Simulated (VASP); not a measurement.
Consider the following.

```
CELL_PARAMETERS angstrom
      2.95291     0.00000     0.00000
      0.00000     2.95291     0.00000
      0.00000     0.00000     2.95291
ATOMIC_POSITIONS crystal
  Cr 0.00000 0.00000 0.00000
  Cr 0.50000 0.50000 0.50000
```
Starting moments (μB, in the order of the record's atoms Cr Cr): 2.7 -2.7.

Level of theory: r2SCAN+rVV10, VASP's PBE PAW potentials (set 64) (plane waves; VASP). Run with 520 eV cut-off, 14×14×14 Γ-centred mesh, tetrahedra with Blöchl corrections, potentials Cr_pv.

Problem. Tabulate the total density of states (states/eV per cell) against energy up to the Fermi level (eV; zero at the Fermi level).

Solution. 
(E (eV), DOS (states/eV)): (-9.93, 0.00); (-9.73, 0.00); (-9.44, 0.00); (-9.24, 0.00); (-9.05, 0.00); (-8.75, 0.00); (-8.55, 0.00); (-8.36, 0.01); (-8.16, 0.06); (-7.87, 0.10); (-7.67, 0.12); (-7.48, 0.14); (-7.18, 0.16); (-6.99, 0.18); (-6.79, 0.21); (-6.50, 0.24); (-6.30, 0.26); (-6.10, 0.28); (-5.91, 0.32); (-5.61, 0.37); (-5.42, 0.42); (-5.22, 0.48); (-4.92, 0.67); (-4.73, 0.89); (-4.53, 1.42); (-4.24, 1.46); (-4.04, 1.99); (-3.85, 2.54); (-3.55, 3.33); (-3.36, 2.31); (-3.16, 2.39); (-2.96, 2.68); (-2.67, 4.42); (-2.47, 3.21); (-2.28, 3.96); (-1.98, 5.19); (-1.79, 4.39); (-1.59, 3.67); (-1.30, 2.66); (-1.10, 1.23); (-0.90, 0.65); (-0.61, 0.36); (-0.41, 0.21); (-0.22, 0.13); (-0.02, 0.17)
Within 2 eV below the Fermi level the largest weight inside VASP's projection spheres is Cr d.

The compound is Cr in the bcc, AFM order structure. It was relaxed first, which changed the volume by +8 %. The run ended with site moments of ±2.65 μB, far larger than those measured in chromium, so this density of states belongs to a too strongly magnetic state.
